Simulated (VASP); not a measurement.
Calculation: exact exchange on PBE orbitals, VASP's PBE PAW potentials (set 64) (plane waves; VASP).

Input for VASP

File POSCAR:
```
BP
3.2102650
  0.0000000000   0.7071067342   0.7071067342
  0.7071067342   0.0000000000   0.7071067342
  0.7071067342   0.7071067342   0.0000000000
B P
1 1
Cartesian
  0.0000000000   0.0000000000   0.0000000000
  0.3535533671   0.3535533671   0.3535533671
```

### INCAR
```
SYSTEM = BP
PREC = Normal; ENCUT = 500; LREAL = F
LASPH = T; ISYM = 3
EDIFF = 1E-8; NELM = 1; ALGO = Eigenval
ISMEAR = 0; SIGMA = 0.01
GGA = PE; AGGAC = 0.0; ALDAC = 0.0
LHFCALC = T; AEXX = 1.0; PRECFOCK = Normal
LWAVE = F; LCHARG = F
```

**KPOINTS**
```
Regular mesh
0
Gamma
4 4 4
0 0 0
```

POTCAR, in this order: B_GW P_GW (PBE.64 set). Program: vasp_std. Read from the step before: WAVECAR.

Output of the run:

File OSZICAR:
```
       N       E                     dE             d eps       ncg     rms          rms(c)
EIG:   1    -0.209622942889E+02   -0.20962E+02    0.00000E+00     0   0.000E+00
   1 F= -.20962294E+02 E0= -.20962294E+02  d E =-.105300E-11
```

**OUTCAR**
```
------------------------ aborting loop because EDIFF is reached ----------------------------------------
  volume of cell :       23.39
      direct lattice vectors                 reciprocal lattice vectors
     0.000000000  2.270000000  2.270000000    -0.220264317  0.220264317  0.220264317
     2.270000000  0.000000000  2.270000000     0.220264317 -0.220264317  0.220264317
     2.270000000  2.270000000  0.000000000     0.220264317  0.220264317 -0.220264317
  FREE ENERGIE OF THE ION-ELECTRON SYSTEM (eV)
  ---------------------------------------------------
  free  energy   TOTEN  =       -20.9622942889 eV

  energy  without entropy=      -20.9622942889  energy(sigma->0) =      -20.96229429

  exchange ACFDT corr.  =        -0.00000000  see jH, gK, PRB 81, 115126
```
(Selected blocks of OUTCAR.)

The total energy here is the Hartree–Fock expression evaluated on fixed PBE orbitals; it holds no correlation energy.

The compound is BP in the zinc blende structure. The cell was not relaxed at this level. The k-mesh is coarse (spacing up to 0.60 per Å, 2π included), so the numbers may not be converged in it.
